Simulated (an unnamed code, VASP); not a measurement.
# SiRu4 (Si/Ru(0001)): VASP beside the unnamed code

One calculation is typed for both programs; each brings its own data sets. How far apart do they land? The structure shown is the end of the unnamed-code relaxation below.

Main program and level: unnamed code; plane waves, with VASP 6.6.1 beside it; PBE.

### Step 1. The starting structure

The cell holds 5 atoms: 4 Ru and 1 Si. Cell: a = 2.700 Å, b = 2.700 Å, c = 26.521 Å, α = 90.0°, β = 90.0°, γ = 60.0°. Vacuum lies along c.

### Step 2. The unnamed code: relaxation, PBE

The unnamed code runs on its default PAW (the set named soft_2) files.

This run makes the geometry at which the two programs are then compared.

Input file input.yaml:

```yaml
crystal:
  lattice:
    - [2.7, 0.0, 0.0]
    - [1.35, 2.3382685902, 0.0]
    - [0.0, 0.0, 26.5207320389]
  atoms:
    - { symbol: Ru, position: [0.6666666667, 0.6666666667, 0.3393571485] }
    - { symbol: Ru, position: [0.0, 0.0, 0.419988407] }
    - { symbol: Ru, position: [0.6666666667, 0.6666666667, 0.5013507445] }
    - { symbol: Ru, position: [0.0, 0.0, 0.5799729522] }
    - { symbol: Si, position: [0.3333333333, 0.3333333333, 0.6606428515] }
kpoints:
  mp_grid: { grid: [12, 12, 1] }
hamiltonian:
  xc: pbe
scf:
  occupations: { method: fermi_dirac, width: 0.1 }
  convergence: { dr2_threshold: 1.0e-08 }
efield:
  axis: 3
  dipole_correction: true
  ramp_position: 0.97
  ramp_width: 0.06
relax:
  f_tol: 0.02
  max_steps: 60
  constraints: [{ sites: [0, 1] }]
output:
  write_potential: true
  write_density: true
  volumetric_format: npy
```

Launch:

```
dft run input.yaml --threads 4 --pin off --max-ram 16384MiB --backend cpu --events-out ev --progress --plain --runs-dir out
```

Numbers of over 12 decimals in the logs are rounded to 6 here.

The log of the run:

```text
Engine: dft, aarch64-unknown-linux-gnu
Pseudopotentials: kind: paw
Pseudopotential: Ru, paw, valence charge 16, recommended cutoff 420 eV (normal), Ru.paw
Pseudopotential: Si, paw, valence charge 4, recommended cutoff 420 eV (normal), Si.paw
Functional definition: PBE
  parameter kappa = 0.804
  parameter beta = 0.066725
  exchange = pbe_x(kappa = kappa, mu = beta*pi^2/3)
  correlation = pbe_c(beta = beta)
Crystal: 5 atoms, lattice volume = 167.434 Å³
Basis set: ecut = 420 eV, 3323 PW (Γ), exchange–correlation on 40×40×360 points (8 copies of the dense FFT grid, shifted against one another)
Bands: 41, of which v1, the nominal top of the filled ones, is band 34 counted from 1 (33 counted from 0)
Symmetry: 6 space group operations
Space group: P3m1 (ITA 156), of the structure as read, at distance tolerance 5.5e-5 Å
k-points: 19 of 144 (time reversal used)
Non-local potential: Ru, projectors of the file, l = 0: 3, l = 1: 2, l = 2: 2, l = 3: 1
Non-local potential: Si, projectors of the file, l = 0: 2, l = 1: 2, l = 2: 2
PAW form: soft (Blöchl's): semilocal exchange-correlation on the pseudo side does not see the compensation charge
PAW one-centre angular grid: Ru, 590 points (default); XC on 64 Gauss nodes
PAW one-centre angular grid: Si, 110 points (default); XC on 64 Gauss nodes
Initial density: superposition of atomic densities (neutral atoms: chi_scale 0, normalization atom), corrected by the library's trained network
Initial wavefunctions: pseudopotential atomic-orbital guess
Functional: x = pbe(κ = 0.804, μ = 0.219515), c = pbe(β = 0.066725)
SCF iter   1: F=—  HF=-24149.233557 eV  |F-HF|=—  |Δ(HF+E_count)|=         —  Δρ=1.31e-2  dr2=4.52e0  ethr=1.77e-3  p=0.022 e·Å  D=2.43e-2 V/Å  ΔV_dip=-0.64 eV  dr2_dipole=1.42e0  V_vac-E_F(+/−)=4.17/4.81 eV  ⟨swp⟩=8.6  Hψ=3564  notcnv=0
efield: sawtooth ramp at fractional position 0.9700 (set: `efield.ramp_position`, or a place that a band, a saddle search or an elastic batch's reference lends), width 0.0600; the density the first Hamiltonian is built on has a dipole p = 0.022 e·Å; the dipole correction subtracts the counter field D = 2.43e-2 V/Å, which shifts the + side's vacuum level by -0.64 eV against the − side's; the planar-averaged density in the ramp window peaks in size at 1.1e-5 e/Å³
preconditioner: auto → LDOS  [metal: Δε(μ)=0.021 eV  Ē_g=4.872 eV  σ=0.100 eV  W_gap=0.05  n_scr=18 (ndim 8)  ℏωp=17.2 eV  f_vac=0.542  D(μ)=4.26/eV (n_scr^D=18)  β→1.0]
SCF iter   2: F=—  HF=-24149.165478 eV  |F-HF|=—  |Δ(HF+E_count)|=   6.81e-2  Δρ=6.20e-3  dr2=6.09e-1  ethr=1.77e-3  p=-0.012 e·Å  D=-1.33e-2 V/Å  ΔV_dip=0.35 eV  dr2_dipole=1.02e-1  V_vac-E_F(+/−)=5.31/4.96 eV  ⟨swp⟩=2.0  Hψ=987  notcnv=0
SCF iter   3: F=—  HF=-24149.142324 eV  |F-HF|=—  |Δ(HF+E_count)|=   2.32e-2  Δρ=9.59e-4  dr2=1.17e-2  ethr=8.96e-4  p=0.009 e·Å  D=1.01e-2 V/Å  ΔV_dip=-0.27 eV  dr2_dipole=3.75e-3  V_vac-E_F(+/−)=4.75/5.01 eV  ⟨swp⟩=2.1  Hψ=951  notcnv=0
SCF iter   4: F=—  HF=-24149.141052 eV  |F-HF|=—  |Δ(HF+E_count)|=   1.27e-3  Δρ=2.30e-4  dr2=5.11e-4  ethr=1.73e-5  p=0.006 e·Å  D=6.34e-3 V/Å  ΔV_dip=-0.17 eV  dr2_dipole=1.19e-4  V_vac-E_F(+/−)=4.86/5.02 eV  ⟨swp⟩=2.4  Hψ=1157  notcnv=0
SCF iter   5: F=—  HF=-24149.141098 eV  |F-HF|=—  |Δ(HF+E_count)|=   4.55e-5  Δρ=7.60e-5  dr2=1.56e-5  ethr=7.51e-7  p=0.006 e·Å  D=6.56e-3 V/Å  ΔV_dip=-0.17 eV  dr2_dipole=3.63e-7  V_vac-E_F(+/−)=4.86/5.03 eV  ⟨swp⟩=2.4  Hψ=1161  notcnv=0
SCF iter   6: F=—  HF=-24149.141108 eV  |F-HF|=—  |Δ(HF+E_count)|=   1.04e-5  Δρ=3.14e-5  dr2=3.56e-6  ethr=2.30e-8  p=0.006 e·Å  D=6.62e-3 V/Å  ΔV_dip=-0.18 eV  dr2_dipole=3.19e-10  V_vac-E_F(+/−)=4.86/5.04 eV  ⟨swp⟩=2.8  Hψ=1585  notcnv=0
SCF iter   7: F=—  HF=-24149.141109 eV  |F-HF|=—  |Δ(HF+E_count)|=   1.23e-6  Δρ=9.49e-6  dr2=3.04e-7  ethr=5.23e-9  p=0.006 e·Å  D=6.69e-3 V/Å  ΔV_dip=-0.18 eV  dr2_dipole=3.41e-12  V_vac-E_F(+/−)=4.86/5.04 eV  ⟨swp⟩=2.3  Hψ=1236  notcnv=0
SCF iter   8: F=—  HF=-24149.141110 eV  |F-HF|=—  |Δ(HF+E_count)|=   2.91e-7  Δρ=3.45e-6  dr2=5.12e-8  ethr=4.47e-10  p=0.006 e·Å  D=6.74e-3 V/Å  ΔV_dip=-0.18 eV  dr2_dipole=2.33e-9  V_vac-E_F(+/−)=4.86/5.04 eV  ⟨swp⟩=2.7  Hψ=1390  notcnv=0
SCF iter   9: F=-24149.141110 eV  HF=-24149.141110 eV  |F-HF|=6.01e-8  |Δ(HF+E_count)|=   1.83e-9  Δρ=1.85e-6  dr2=5.57e-9  ethr=1.47e-11  p=0.006 e·Å  D=6.75e-3 V/Å  ΔV_dip=-0.18 eV  dr2_dipole=2.33e-10  V_vac-E_F(+/−)=4.86/5.04 eV  ⟨swp⟩=11.1  Hψ=6187  notcnv=0
SCF 1 converged in 9 iterations: F = -24149.141110 eV  dr2 = 5.57e-9
  greatest PAW one-centre occupation: 0.998 electrons in one spin orbital (limit 2), on the Ru atom at site 0 (counted from 0), in its partial waves of l = 0
relax step   1: F+E_penalty+E_count = -24149.14110980 eV  Δ(F+E_penalty+E_count) = +0.000e0 eV  max|allowed force component| = 1.090e0 eV/Å  Δτ_max = 0.0000 Å  (9 SCF iters, accepted)
[...]
relax step   3: F+E_penalty+E_count = -24149.19621758 eV  Δ(F+E_penalty+E_count) = -1.520e-3 eV  max|allowed force component| = 2.265e-1 eV/Å  Δτ_max = 0.0826 Å  (8 SCF iters, accepted)
[...]
relax step   4: F+E_penalty+E_count = -24149.19997412 eV  Δ(F+E_penalty+E_count) = -3.757e-3 eV  max|allowed force component| = 9.684e-3 eV/Å  Δτ_max = 0.0392 Å  (8 SCF iters, accepted)
NSCF: frozen V_eff on 19 k-points
the band table was solved once a step of the walk had ended and its energy, with any forces and stress, was formed, with the checks that follow a solve (3621 applications of the Hamiltonian). They found nothing against the state; the energy, forces and stress were not computed again (output.eigenvalues in the input reference)
WARN: The output density's exchange-correlation potential varies sharply where the density is thin. Do not read a vacuum level from v_tot or v_xc, or from such a field of the output density. On a cell that repeats whose density bears no net charge and no dipole along the vacuum's axis use v_es (v_loc + v_h of the components); under efield.dipole_correction with no amplitude use v_es + v_field, which holds any externa [...]
SCF converged after 8 iterations
Free energy (F): -24149.199974 eV
Harris-Foulkes:  -24149.199974 eV  (|F-HF|=6.06e-9)
Internal energy: -24149.069689 eV  (E = F + TS)
E sigma→0 (E₀):  -24149.134832 eV
Entropy (-TS):   -0.130285 eV (-26.057 meV/atom)
Fermi energy:    5.584786 eV
Dipole field:    D = 0.001518 V/Å  (p = 0.001405 e·Å, saw-weighted, corrected)
Work function:   Φ+ = 5.0221 eV   Φ− = 5.0624 eV
Levels:          The Fermi level and band energies are counted from a zero that moves with the ramp; work functions are not
--- Per-component energies (eV) ---
  E_band       = -1352.622942
  E_kinetic    = 2096.912977
  E_local      = -130104.304340  (includes V_loc(G=0)·N_el)
  E_nonlocal   = 1398.986950
  E_hartree    = 63573.867590
  E_xc         = -816.650297
  E_vxc        = -1002.550712  (∫ρ·V_xc dr)
  E_paw        = -14355.698719  (= ΣΔE_a)
  E_vpaw       = -889.477318  (= ΣTr[D̂ρ^β])
  E_aug_tail   = -0.000775  (compensation charges beyond the density's cutoff)
  E_efield     = 0.000001  (sawtooth field / dipole correction)
  E_vefield    = 0.076353  (∫n·V_field dr)
  E_ewald      = 54057.816924
  E_smearing   = -0.130285  (= −TS)
  E_closure    = -0.000000  (closes the sum)
  Σ components = -24149.199974   (vs F -24149.199974, Δ=0.00e0)
--- Forces (eV/Å), atoms counted from 1 ---
  atom   1  Ru     0.00000000     0.00000000     0.53801035
  atom   2  Ru    -0.00000000     0.00000000    -0.55076084
  atom   3  Ru     0.00000000    -0.00000000     0.00968355
  atom   4  Ru    -0.00000000     0.00000000     0.00134810
  atom   5  Si    -0.00000000    -0.00000000     0.00170305
  max |Σ_I F_I| component: 1.58e-5 eV/Å
--- Band table (eV; the first three rows and the last of 19) ---
  k-point 0: bands = [... 30 lower, 3.6309, 3.6309, 4.4996, 4.7050, 4.7050, 5.6008, 5.6008, 6.3255, ... 3 higher]
  k-point 1: bands = [... 30 lower, 3.4913, 3.7958, 4.1347, 4.6065, 4.6219, 5.3059, 5.5358, 5.7578, ... 3 higher]
  k-point 2: bands = [... 30 lower, 3.7250, 4.0019, 4.1656, 4.2565, 4.6765, 4.9541, 5.4285, 6.0179, ... 3 higher]
  k-point 18: bands = [... 30 lower, 4.3557, 4.4519, 5.0493, 5.1051, 6.2093, 6.2171, 6.6639, 6.6975, ... 3 higher]
--- Relaxed structure (4 steps of the walk, 4 accepted, 0 SCFs on fresh bases) ---
  F+E_penalty+E_count = -24149.19997412 eV   max|allowed force component| = 9.684e-3 eV/Å
  atoms:
    - { symbol: Ru, position: [0.666667, 0.666667, 0.3393571485] }
    - { symbol: Ru, position: [-1.850371707762447e-17, -1.8503717077624474e-17, 0.419988407] }
    - { symbol: Ru, position: [0.666667, 0.666667, 0.500001] }
    - { symbol: Ru, position: [-1.584575123564154e-17, -1.8503717077624478e-17, 0.582410] }
    - { symbol: Si, position: [0.333333, 0.333333, 0.658869] }
```

Elapsed: 14 s, on 4 threads of Arm Neoverse V1, shared host; peak memory 0.49 GiB.

The column dr2 measures how far the density is from self-consistency, as an energy; F and HF (Harris–Foulkes) agree once it is small.

### Step 3. VASP: single point, PBE, pair 1

The same cell, functional, mesh and smearing now go to VASP, with its own data sets.

Lines of VASP's logs that name or quote its potential files are left out.

Input file INCAR:

```
SYSTEM = SiRu4
PREC = Accurate
ENCUT = 400
EDIFF = 1E-06
NELM = 120
ISMEAR = -1
SIGMA = 0.1
LREAL = .FALSE.
ALGO = Normal
GGA = PE
NBANDS = 37
LASPH = .TRUE.
LORBIT = 11
LWAVE = .FALSE.
LCHARG = .FALSE.
ISIF = 2
LDIPOL = .TRUE.
IDIPOL = 3
DIPOL = 0.5 0.5 0.5
LVHAR = .TRUE.
GGA_COMPAT = .FALSE.
NELMDL = -8
KPAR = 4
```

Input file POSCAR:

```
SiRu4
1.0
    2.7000000000      0.0000000000      0.0000000000
    1.3500000000      2.3382685902      0.0000000000
    0.0000000000      0.0000000000     26.5207320389
Ru Si
4 1
Direct
    0.6666666666      0.6666666666      0.3393571485
    1.0000000000      1.0000000000      0.4199884070
    0.6666666666      0.6666666666      0.5000011064
    1.0000000000      1.0000000000      0.5824102995
    0.3333333333      0.3333333333      0.6588688145
```

Input file KPOINTS:

```
Automatic mesh
0
Gamma
12 12 1
0 0 0
```

PAW data sets: Ru_pv and Si (PBE family, release 64).

Launch:

```
mpirun -np 4 vasp_std
```

The log of the run:

```text
[banner, memory and clock lines left out]
running    4 mpi-ranks, on    1 nodes
 distrk:  each k-point on    1 cores,    4 groups
 distr:  one band on    1 cores,    1 groups

 POSCAR found type information on POSCAR RuSi
 POSCAR found :  2 types and       5 ions
 LDA part: xc-table for (Slater+PW92), standard interpolation
 POSCAR, INCAR and KPOINTS ok, starting setup
 FFT: planning ... GRIDC
 FFT: planning ... GRID_SOFT
 FFT: planning ... GRID
 WAVECAR not read
 entering main loop
       N       E                     dE             d eps       ncg     rms          rms(c)
DAV:   1     0.460821834844E+03    0.46082E+03   -0.33728E+04  1902   0.124E+03
DAV:   2    -0.282751687152E+02   -0.48910E+03   -0.47235E+03  1550   0.387E+02
DAV:   3    -0.433674171940E+02   -0.15092E+02   -0.14346E+02  1704   0.640E+01
DAV:   4    -0.438312199619E+02   -0.46380E+00   -0.46183E+00  1796   0.962E+00
DAV:   5    -0.438496904949E+02   -0.18471E-01   -0.18462E-01  1947   0.167E+00
DAV:   6    -0.438502856832E+02   -0.59519E-03   -0.59514E-03  1867   0.268E-01
DAV:   7    -0.438503069106E+02   -0.21227E-04   -0.21227E-04  1937   0.446E-02
DAV:   8    -0.438503082077E+02   -0.12971E-05   -0.12971E-05  1461   0.804E-03    0.247E+01
DAV:   9    -0.673876430338E+02   -0.23537E+02   -0.13102E+02  1953   0.710E+01    0.373E+01
DAV:  10    -0.478580875369E+02    0.19530E+02   -0.19307E+02  1980   0.543E+01    0.230E+01
DAV:  11    -0.474284662605E+02    0.42962E+00   -0.89757E+01  1876   0.363E+01    0.192E+01
DAV:  12    -0.436705586711E+02    0.37579E+01   -0.53169E+01  1751   0.376E+01    0.157E+01
DAV:  13    -0.415474923354E+02    0.21231E+01   -0.19923E+01  1732   0.213E+01    0.722E+00
DAV:  14    -0.411865182960E+02    0.36097E+00   -0.47654E+00  1759   0.141E+01    0.545E+00
[...]
DAV:  27    -0.409838253893E+02   -0.45445E-04   -0.44595E-06  1254   0.907E-03    0.954E-03
DAV:  28    -0.409838439087E+02   -0.18519E-04   -0.17075E-06  1044   0.592E-03    0.573E-03
DAV:  29    -0.409838561390E+02   -0.12230E-04   -0.88019E-07   918   0.382E-03    0.199E-03
DAV:  30    -0.409838620147E+02   -0.58757E-05   -0.48460E-07   834   0.384E-03    0.140E-03
DAV:  31    -0.409838655290E+02   -0.35143E-05   -0.55588E-07   905   0.198E-03    0.160E-03
DAV:  32    -0.409838691169E+02   -0.35879E-05   -0.92698E-08   799   0.131E-03    0.902E-04
DAV:  33    -0.409838727980E+02   -0.36811E-05   -0.19960E-07   866   0.925E-04    0.279E-04
DAV:  34    -0.409838737082E+02   -0.91025E-06   -0.34261E-08   778   0.532E-04
   1 F= -.40983874E+02 E0= -.40918652E+02  d E =-.130443E+00
```

OUTCAR, selected parts (step 3):

```text
ion  position               nearest neighbor table
   1  0.667  0.667  0.339-   2 2.65   2 2.65   2 2.65
   2  0.000  0.000  0.420-   3 2.63   3 2.63   3 2.63   1 2.65   1 2.65   1 2.65
   3  0.667  0.667  0.500-   2 2.63   2 2.63   2 2.63   4 2.68   4 2.68   4 2.68
   4  0.000  0.000  0.582-   5 2.56   5 2.56   5 2.56   3 2.68   3 2.68   3 2.68
   5  0.333  0.333  0.659-   4 2.56   4 2.56   4 2.56

  LATTYP: Found a hexagonal cell.
 ALAT       =     2.7000000000
 C/A-ratio  =     9.8224933478

 Subroutine GETGRP returns: Found  6 space group operations
 (whereof  6 operations were pure point group operations)

The static configuration has the point symmetry C_3v.

 Found     19 irreducible k-points:

   k-points           NKPTS =     19   k-points in BZ     NKDIM =     19   number of bands    NBANDS=     37

   dimension x,y,z NGX =    18 NGY =   18 NGZ =  180
   dimension x,y,z NGXF=    36 NGYF=   36 NGZF=  360

   ENCUT  =  400.0 eV  29.40 Ry    5.42 a.u.   4.40  4.40 43.25*2*pi/ulx,y,z

   NELECT =      60.0000    total number of electrons

 k-points in reciprocal lattice and weights: Automatic mesh
   0.00000000  0.00000000  0.00000000       0.007
   0.08333333  0.00000000  0.00000000       0.042
   0.16666667  0.00000000  0.00000000       0.042
   0.25000000  0.00000000  0.00000000       0.042
   0.33333333 -0.00000000  0.00000000       0.042
   0.41666667 -0.00000000  0.00000000       0.042
   0.50000000  0.00000000  0.00000000       0.021
   0.16666667  0.08333333  0.00000000       0.042
   0.25000000  0.08333333  0.00000000       0.083
[...]
-0.41666667  0.25000000  0.00000000       0.083
  -0.33333333  0.33333333  0.00000000       0.014

 dipolmoment           0.000000      0.000000     -0.001301 electrons x Angstroem

 average (electrostatic) potential at core
       1 -77.6426       2 -78.1771       3 -78.0235       4 -77.7843       5 -87.6000

 E-fermi :   2.0714

 k-point     1 :       0.0000    0.0000    0.0000
  band No.  band energies     occupation
    ...
     29       0.9902      1.99996
     30       1.1929      1.99969
     31       1.1929      1.99969
     32       2.0881      0.91652
     33       2.0881      0.91652
     34       2.8118      0.00122
     35       2.8118      0.00122
     36       2.8580      0.00077
     37       3.1900      0.00003

 k-point     2 :       0.0833    0.0000    0.0000
  band No.  band energies     occupation
    ...
     29       0.6246      2.00000
     30       1.0947      1.99989
     31       1.1101      1.99987
     32       1.7947      1.88174
     33       2.0231      1.23679
     34       2.2454      0.29850
     35       2.8047      0.00131
     36       3.2459      0.00002
     37       3.2674      0.00001

 k-point     3 :       0.1667    0.0000    0.0000
  band No.  band energies     occupation
    ...
     29       0.6538      2.00000
     30       0.7452      2.00000
     31       1.1649      1.99977
     32       1.4421      1.99631
     33       1.9158      1.65150
     34       2.5048      0.02589
     35       2.7735      0.00178
     36       3.3632      0.00000
     37       4.1078      0.00000

  Total        0.2844067      0.2844067     -1.4424976      0.0000000      0.0000000      0.0000000
  in kB        2.7214901      2.7214901    -13.8032709      0.0000000      0.0000000      0.0000000
  external PRESSURE =      -2.7867635 kB  Pullay stress =       0.0000000 kB

  energy-cutoff  :      400.00
  volume of cell :      167.43
      direct lattice vectors                 reciprocal lattice vectors
     2.700000000  0.000000000  0.000000000     0.370370370 -0.213833433  0.000000000
     1.350000000  2.338268590  0.000000000     0.000000000  0.427666866  0.000000000
     0.000000000  0.000000000 26.520732039     0.000000000  0.000000000  0.037706350

 POSITION                                       TOTAL-FORCE (eV/Angst)
 -----------------------------------------------------------------------------------
      2.70000      1.55885      9.00000        -0.000000     -0.000000      0.531265
      0.00000      0.00000     11.13840        -0.000000     -0.000000     -0.551884
      2.70000      1.55885     13.26040         0.000000      0.000000      0.020646
      0.00000      0.00000     15.44595        -0.000000     -0.000000     -0.009320
      1.35000      0.77942     17.47368         0.000000     -0.000000      0.009294
 -----------------------------------------------------------------------------------
    total drift:                                0.000001      0.000000      0.000487

  FREE ENERGIE OF THE ION-ELECTRON SYSTEM (eV)
  ---------------------------------------------------
  free  energy   TOTEN  =       -40.9838737082 eV

  energy  without entropy=      -40.8534302935  energy(sigma->0) =      -40.91865200

 vacuum level on the upper side and lower side of the slab         7.094         7.131

 total charge
# of ion       s       p       d       tot
------------------------------------------
    1        0.389   6.217   5.940  12.545
    2        0.408   6.320   5.934  12.662
    3        0.403   6.312   5.952  12.667
    4        0.393   6.305   6.037  12.735
    5        0.822   0.743   0.000   1.565
--------------------------------------------------
tot          2.414  25.898  23.863  52.174

[... 3 further parts left out ...]
```

### Step 4. Comparison

Known differences besides the potentials themselves: the data sets hold 68 valence electrons in the unnamed code (on its default PAW (the set named soft_2) files) and 60 in VASP; the cutoff is 420 eV in the unnamed code and 400 eV in VASP. Total energies have different zeros and are not compared.

Both answers:

| quantity | unnamed code | VASP | difference |
| --- | --- | --- | --- |
| work function, lower of the two faces (eV) | 5.02 | 5.02 | 0.00 |
| work function, higher of the two faces (eV) | 5.06 | 5.06 | 0.00 |

Forces (eV/Å; atoms numbered as in POSCAR):

| atom | unnamed code x, y, z | VASP x, y, z |
| --- | --- | --- |
| Ru1 | 0.000, 0.000, 0.538 | 0.000, 0.000, 0.531 |
| Ru2 | 0.000, 0.000, -0.551 | 0.000, 0.000, -0.552 |
| Ru3 | 0.000, 0.000, 0.010 | 0.000, 0.000, 0.021 |
| Ru4 | 0.000, 0.000, 0.001 | 0.000, 0.000, -0.009 |
| Si5 | 0.000, 0.000, 0.002 | 0.000, 0.000, 0.009 |

The forces differ by 4.8 meV/Å r.m.s., which is 2.4 % of the r.m.s. force of 0.198 eV/Å (both taken over all components). Where the cell holds vacuum, a pressure given here is an average over it and none of the material.

(Part 1 of 2 ends here.)

[Lines on the potential files, build, host, timing and source positions are cut from VASP's logs without a mark.]

[Logs are printed without paths, hosts, clocks, repeated set-up lines and the standing remarks that a program may print on its own settings, such as how far it seeks lower states.]

[Hosts, paths, dates, database ids (printed as entryN), source tags and the programs' standing remarks are cut or masked in the printed files.]

[VASP runs that did not converge can be left out without a line of their own.]
